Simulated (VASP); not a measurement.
# HBr (HBr molecule) in VASP: further runs

The runs below take HBr (HBr molecule) through single point, relaxation of the atoms, with PBE.

Program: VASP 6.6.1. These are calculated values, not measurements. Logs are shortened: lines on timing, memory, paths and dates and some standing lists are left out, and cuts for length are marked.

### Step 1. The cell of the first run

The cell holds a molecule in a box, 2 atoms: a = 11.000 Å, b = 11.500 Å, c = 12.000 Å, α = 90.00°, β = 90.00°, γ = 90.00°.

### Step 2. Single point, PBE

Input file INCAR:

```
SYSTEM = HBr
PREC = Accurate
ENCUT = 520
EDIFF = 1E-6
ISMEAR = 0
SIGMA = 0.01
LREAL = .FALSE.
LASPH = .TRUE.
NELM = 100
ALGO = Normal
ISIF = 2
LWAVE = .FALSE.
LCHARG = .FALSE.
GGA = PE
NBANDS = 11
```

Input file KPOINTS:

```
Automatic mesh
0
G
  1 1 1
  0 0 0
```

Input file POSCAR:

```
HBr
1.0
   11.0000000000      0.0000000000      0.0000000000
    0.0000000000     11.5000000000      0.0000000000
    0.0000000000      0.0000000000     12.0000000000
H Br
1 1
Direct
    0.5000000000      0.5000000000      0.4403733665
    0.5000000000      0.5000000000      0.5596266335
```

Potentials or basis: VASP PAW PBE potentials, release 64 (H, Br).

Started as:

```bash
$ cat potpaw_PBE.64/H/POTCAR potpaw_PBE.64/Br/POTCAR > POTCAR
$ mpirun -np 1 vasp_gam > vasp.out
```

OUTCAR:

```text
SYSTEM = HBr
   PREC = Accurate
   ENCUT = 520
   EDIFF = 1E-6
   ISMEAR = 0
   LREAL = .FALSE.
   LASPH = .TRUE.
   NELM = 100
   ISIF = 2
   GGA = PE

 ion  position               nearest neighbor table
   1  0.500  0.500  0.440-   2 1.43
   2  0.500  0.500  0.560-   1 1.43

  LATTYP: Found a simple orthorhombic cell.
 ALAT       =    11.0000000000
 B/A-ratio  =     1.0454545455
 C/A-ratio  =     1.0909090909

  Lattice vectors:

 A1 = (  11.0000000000,   0.0000000000,   0.0000000000)
 A2 = (   0.0000000000,  11.5000000000,   0.0000000000)
 A3 = (   0.0000000000,   0.0000000000,  12.0000000000)

Analysis of symmetry for initial positions (statically):
=====================================================================
 Subroutine PRICEL returns:
 Original cell was already a primitive cell.

 Routine SETGRP: Setting up the symmetry group for a
 simple orthorhombic supercell.

 Subroutine GETGRP returns: Found  4 space group operations
 (whereof  4 operations were pure point group operations)
 out of a pool of  8 trial point group operations.

The static configuration has the point symmetry C_2v.

Analysis of symmetry for dynamics (positions and initial velocities):
=====================================================================
 Subroutine PRICEL returns:
 Original cell was already a primitive cell.

 Routine SETGRP: Setting up the symmetry group for a
 simple orthorhombic supercell.

 Subroutine GETGRP returns: Found  4 space group operations
 (whereof  4 operations were pure point group operations)
 out of a pool of  8 trial point group operations.

The dynamic configuration has the point symmetry C_2v.

 Subroutine INISYM returns: Found  4 space group operations
 (whereof  4 operations are pure point group operations),
 and found     1 'primitive' translations

----------------------------------------------------------------------------------------

                                     Primitive cell

  volume of cell :    1518.0000

  direct lattice vectors                    reciprocal lattice vectors
    11.000000000  0.000000000  0.000000000     0.090909091  0.000000000  0.000000000
     0.000000000 11.500000000  0.000000000     0.000000000  0.086956522  0.000000000
     0.000000000  0.000000000 12.000000000     0.000000000  0.000000000  0.083333333

  length of vectors
    11.000000000 11.500000000 12.000000000     0.090909091  0.086956522  0.083333333

  position of ions in fractional coordinates (direct lattice)
     0.500000000  0.500000000  0.440373366
     0.500000000  0.500000000  0.559626634

  ion indices of the primitive-cell ions
   primitive index   ion index
                 1           1
                 2           2

----------------------------------------------------------------------------------------

 KPOINTS: Automatic mesh

Automatic generation of k-mesh.
 Grid dimensions read from file:
 generate k-points for:    1    1    1

 Generating k-lattice:

  Cartesian coordinates                     Fractional coordinates (reciprocal lattice)
     0.090909091  0.000000000  0.000000000     1.000000000  0.000000000  0.000000000
     0.000000000  0.086956522  0.000000000     0.000000000  1.000000000  0.000000000
     0.000000000  0.000000000  0.083333333     0.000000000  0.000000000  1.000000000

  Length of vectors
     0.090909091  0.086956522  0.083333333

  Shift w.r.t. Gamma in fractional coordinates (k-lattice)
     0.000000000  0.000000000  0.000000000

 Subroutine IBZKPT returns following result:
 ===========================================

 Found      1 irreducible k-points:

 Following reciprocal coordinates:
            Coordinates               Weight
  0.000000  0.000000  0.000000      1.000000
   k-points           NKPTS =      1   k-points in BZ     NKDIM =      1   number of bands    NBANDS=     11
   number of dos      NEDOS =    301   number of ions     NIONS =      2
   total plane-waves  NPLWV = 680400
   dimension x,y,z NGX =    84 NGY =   90 NGZ =   90
   dimension x,y,z NGXF=   168 NGYF=  180 NGZF=  180
   ions per type =               1   1
   NGX,Y,Z   is equivalent  to a cutoff of  12.70, 13.01, 12.47 a.u.
   NGXF,Y,Z  is equivalent  to a cutoff of  25.39, 26.02, 24.94 a.u.
 SYSTEM =  HBr
   PREC   = accura    normal or accurate (medium, high low for compatibility)
   ISTART =      0    job   : 0-new  1-cont  2-samecut
   ICHARG =      2    charge: 1-file 2-atom 10-const
   ISPIN  =      1    spin polarized calculation?
   LNONCOLLINEAR =      F non collinear calculations
   LSORBIT =      F    spin-orbit coupling
   LASPH  =      T    aspherical Exc in radial PAW
   ENCUT  =  520.0 eV  38.22 Ry    6.18 a.u.  20.45 21.38 22.31*2*pi/ulx,y,z
   NELM   =    100;   NELMIN=  2; NELMDL= -5     # of ELM steps
   EDIFF  = 0.1E-05   stopping-criterion for ELM
   LREAL  =      F    real-space projection
   EDIFFG = 0.1E-04   stopping-criterion for IOM
   NSW    =      0    number of steps for IOM
   IBRION =     -1    ionic relax: 0-MD 1-quasi-New 2-CG
   NFREE  =      0    steps in history (QN), initial steepest desc. (CG)
   ISIF   =      2    stress and relaxation
   ISYM   =      2    0-nonsym 1-usesym 2-fastsym
   POTIM  = 0.5000    time-step for ionic-motion
   TEBEG  =    0.0;   TEEND  =   0.0 temperature during run
   PSTRESS=    0.0 pullay stress
   NELECT =       8.0000    total number of electrons
   NUPDOWN=      -1.0000    fix difference up-down
   EMIN   =  10.00;   EMAX   =-10.00  energy-range for DOS
   EFERMI =   0.00;   METHOD = LEGACY
   ISMEAR =     0;   SIGMA  =   0.01  broadening in eV -4-tet -1-fermi 0-gaus
   EFERMI_NEDOS =   21; number of points for ismear=-14 and -15
   IALGO  =     38    algorithm
   IMIX   =      4    mixing-type and parameters
     AMIX     =   0.40;   BMIX     =  1.00
     AMIX_MAG =   1.60;   BMIX_MAG =  1.00
  volume/ion in A,a.u.               =     759.00      5121.98
  Fermi-wavevector in a.u.,A,eV,Ry     =   0.284892  0.538369  1.104299  0.081164
  Thomas-Fermi vector in A             =   1.138136
   LORBIT       =      0    0 simple, 1 ext, 2 COOP (PROOUT), +10 PAW based schemes
   GGA     = PE    functional components
   LHFCALC =     F    Hartree Fock is set to
   AEXX    =    0.0000 exact exchange contribution
   IVDW    =     0    specifies the selected vdW correction
   LEPSILON=     F    determine dielectric tensor
   LRPA    =     F    only Hartree local field effects (RPA)
 non-spin polarized calculation
 Gauss-broadening in eV      SIGMA  =   0.01
  energy-cutoff  :      520.00
  volume of cell :     1518.00
 maximum number of plane-waves:     20458
 NGX is ok and might be reduce to    84
   NGX = 41   NGY = 43   NGZ = 45

 number of electron       8.0000001 magnetization

 Free energy of the ion-electron system (eV)
  ---------------------------------------------------
  ext. energy  EPLUGINS =         0.00000000
  ---------------------------------------------------
  free energy    TOTEN  =        -5.38672408 eV

  energy without entropy =       -5.38672408  energy(sigma->0) =       -5.38672408

 E-fermi :  -7.2028     XC(G=0):  -0.5337

 val. band max:       -7.2796046625   @ k =   0.0000   0.0000   0.0000
 cond. band min:      -1.3837801789   @ k =   0.0000   0.0000   0.0000
 fundamental gap:      5.8958244837
 Fermi energy:        -7.2028000492

 k-point     1 :       0.0000    0.0000    0.0000
  band No.  band energies     occupation
      1     -20.3458      2.00000
      2     -10.9431      2.00000
      3      -7.2797      2.00000
      4      -7.2796      2.00000
      5      -1.3838      0.00000
      6      -0.0544      0.00000
      7       0.7057      0.00000
      8       0.7698      0.00000
      9       0.8715      0.00000
     10       0.9605      0.00000
     11       1.0394      0.00000

------------------------ aborting loop because EDIFF is reached ----------------------------------------

  FORCE on cell =-STRESS in cart. coord.  units (eV):
  Direction    XX          YY          ZZ          XY          YZ          ZX
  --------------------------------------------------------------------------------------
  -------------------------------------------------------------------------------------
  Total       -0.0124688     -0.0123670      0.0094081      0.0000000      0.0000000      0.0000000
  in kB       -0.0131602     -0.0130528      0.0099298      0.0000000      0.0000000      0.0000000
  external PRESSURE =      -0.0054277 kB  Pullay stress =       0.0000000 kB

 VOLUME and BASIS-vectors are now :
 -----------------------------------------------------------------------------
  energy-cutoff  :      520.00
  volume of cell :     1518.00
      direct lattice vectors                 reciprocal lattice vectors
    11.000000000  0.000000000  0.000000000     0.090909091  0.000000000  0.000000000
     0.000000000 11.500000000  0.000000000     0.000000000  0.086956522  0.000000000
     0.000000000  0.000000000 12.000000000     0.000000000  0.000000000  0.083333333

 POSITION                                       TOTAL-FORCE (eV/Angst)
 -----------------------------------------------------------------------------------
      5.50000      5.75000      5.28448         0.000000      0.000000     -0.016017
      5.50000      5.75000      6.71552         0.000000      0.000000      0.016017
 -----------------------------------------------------------------------------------
    total drift:                                0.000000     -0.000000     -0.000143

  FREE ENERGIE OF THE ION-ELECTRON SYSTEM (eV)
  ---------------------------------------------------
  free  energy   TOTEN  =        -5.3867240762 eV

  energy  without entropy=       -5.3867240762  energy(sigma->0) =       -5.38672408
```

Run time: 2.2 min. Hardware: 1 thread of Intel Xeon Platinum 8259CL at 2.50GHz (Skylake/Cascade Lake), shared host; peak memory 1 GiB.

Results:

- Free energy: -5.3867 eV
- Largest force: 0.016 eV/Å
- Gap between the frontier levels: 5.90 eV

Forces on the atoms (eV/Å):
```
H    0.000  0.000 -0.016
Br   0.000  0.000  0.016
```

### Step 3. Relaxation of the atoms, PBE

INCAR, as its differences from that of step 2:

```diff
@@ -3,3 +3,3 @@
 ENCUT = 520
-EDIFF = 1E-6
+EDIFF = 1E-7
 ISMEAR = 0
@@ -14,2 +14,4 @@
 GGA = PE
-NBANDS = 11
+IBRION = 2
+NSW = 80
+EDIFFG = -0.01
```

Input file KPOINTS:

```
regular mesh
0
G
  1 1 1
  0 0 0
```

Input file POSCAR:

```
HBr
1.0
   11.0000000000      0.0000000000      0.0000000000
    0.0000000000     11.5000000000      0.0000000000
    0.0000000000      0.0000000000     12.0000000000
H Br
1 1
Direct
    0.5000000000      0.5000000000      0.4410830000
    0.5000000000      0.5000000000      0.5589170000
```

Potentials or basis: VASP PAW PBE potentials, release 64 (H, Br).

Started as:

```bash
$ cat potpaw_PBE.64/H/POTCAR potpaw_PBE.64/Br/POTCAR > POTCAR
$ mpirun -np 1 vasp_gam > vasp.out
```

It took 6.6 min on 1 thread of Intel Xeon Platinum 8259CL at 2.50GHz (Skylake/Cascade Lake), shared host; peak memory 1.3 GiB.

The run converged. Its results:

| Property | Result |
| --- | --- |
| Free energy | -5.3867 eV |
| Energy gained by relaxing | 1.9 meV/atom |
| Ionic steps | 3 |
| Gap between the frontier levels | 5.89 eV |

The path:
```
step  energy change (eV)  largest force (eV/Å)  pressure (GPa)
   1              0.0000                0.4447            0.02
   2              0.0035                0.5688           -0.03
   3             -0.0039                0.0006            0.00
```

Final structure:
```xyz
2
Lattice="11.0000 0.0000 0.0000 0.0000 11.5000 0.0000 0.0000 0.0000 12.0000" Properties=species:S:1:pos:R:3 pbc="T T T"
H     5.5000    5.7500    5.2842
Br    5.5000    5.7500    6.7158
```

Levels at points of the mesh, in eV from the valence-band top:
| k point | band 1 | band 2 | band 3 | band 4 | band 5 | band 6 | band 7 | band 8 |
| --- | --- | --- | --- | --- | --- | --- | --- | --- |
| (0.00, 0.00, 0.00) | -13.06 | -3.66 | 0.00 | 0.00 | 5.89 | 7.22 | 7.99 | 8.05 |
